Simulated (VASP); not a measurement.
Calculation: HSE06 screened hybrid, VASP's PBE PAW potentials (set 64) (plane waves; VASP).

VASP input:

**INCAR**
```
! general
SYSTEM    =  SrTe
PREC      =  Accurate
ENCUT     =  520
LREAL     =  F
LASPH     =  T   ! aspherical one-centre terms
ISYM      =  3

! electronic loop
EDIFF     =  1E-6
NELM      =  60   ! most electronic steps
ALGO      =  Normal   ! blocked Davidson
LMAXMIX   =  4

! smearing
ISMEAR    =  0   ! Gaussian
SIGMA     =  0.05   ! width (eV)

! functional
GGA       =  PE
LHFCALC   =  T
AEXX      =  0.25
HFSCREEN  =  0.2
PRECFOCK  =  Fast

! ions
ISIF      =  2   ! forces and stress, cell fixed

! output
LWAVE     =  F
LCHARG    =  F
```

### POSCAR
```
SrTe
1
    0.0000000000     3.2938193374     3.2938193374
    3.2938193374     0.0000000000     3.2938193374
    3.2938193374     3.2938193374     0.0000000000
Sr Te
1 1
Direct
  0.0000000000   0.0000000000   0.0000000000
  0.5000000000   0.5000000000   0.5000000000
```

### KPOINTS
```
Automatic mesh
0
G
  6 6 6
```

POTCAR, in this order: Sr_sv Te (PBE.64 set). Program: vasp_std. Read from the step before: WAVECAR.

What VASP printed:

OSZICAR:
```
       N       E                     dE             d eps       ncg     rms          rms(c)
DAV:   1    -0.946153199980E+01   -0.94615E+01   -0.10434E+00   416   0.736E+00    0.101E+01
DAV:   2    -0.946800411152E+01   -0.64721E-02   -0.21751E-02   472   0.119E+00    0.638E+00
DAV:   3    -0.946709016343E+01    0.91395E-03   -0.15130E-03   492   0.322E-01    0.383E+00
DAV:   4    -0.946674891875E+01    0.34124E-03   -0.47744E-04   464   0.158E-01    0.229E+00
DAV:   5    -0.946666368067E+01    0.85238E-04   -0.19418E-04   572   0.877E-02    0.138E+00
DAV:   6    -0.946664334126E+01    0.20339E-04   -0.42353E-05   536   0.431E-02    0.816E-01
DAV:   7    -0.946663745806E+01    0.58832E-05   -0.11035E-05   564   0.235E-02    0.484E-01
DAV:   8    -0.946663701949E+01    0.43857E-06   -0.23708E-06   448   0.114E-02
   1 F= -.94666370E+01 E0= -.94666370E+01  d E =-.162314E-15
```

### OUTCAR
```
------------------------ aborting loop because EDIFF is reached ----------------------------------------
  FORCE on cell =-STRESS in cart. coord.  units (eV):
  Direction    XX          YY          ZZ          XY          YZ          ZX
  --------------------------------------------------------------------------------------
  Total        0.8145209      0.8145209      0.8145209     -0.0000000     -0.0000000     -0.0000000
  in kB       18.2592727     18.2592727     18.2592727     -0.0000000     -0.0000000     -0.0000000
  external PRESSURE =      18.2592727 kB  Pullay stress =       0.0000000 kB
  volume of cell :       71.47
      direct lattice vectors                 reciprocal lattice vectors
     0.000000000  3.293819337  3.293819337    -0.151799461  0.151799461  0.151799461
     3.293819337  0.000000000  3.293819337     0.151799461 -0.151799461  0.151799461
     3.293819337  3.293819337  0.000000000     0.151799461  0.151799461 -0.151799461
 POSITION                                       TOTAL-FORCE (eV/Angst)
 -----------------------------------------------------------------------------------
      0.00000      0.00000      0.00000         0.000000      0.000000      0.000000
      3.29382      3.29382      3.29382        -0.000000     -0.000000      0.000000
 -----------------------------------------------------------------------------------
    total drift:                               -0.000000     -0.000000     -0.000000
  FREE ENERGIE OF THE ION-ELECTRON SYSTEM (eV)
  ---------------------------------------------------
  free  energy   TOTEN  =        -9.4666370195 eV

  energy  without entropy=       -9.4666370195  energy(sigma->0) =       -9.46663702

  exchange ACFDT corr.  =         0.00000000  see jH, gK, PRB 81, 115126
```
(Selected blocks of OUTCAR.)

The compound is SrTe in the rock salt structure. This cell is one point of a volume scan, at 0.94 of the reference volume. The cell's shape comes from a PBE relaxation.
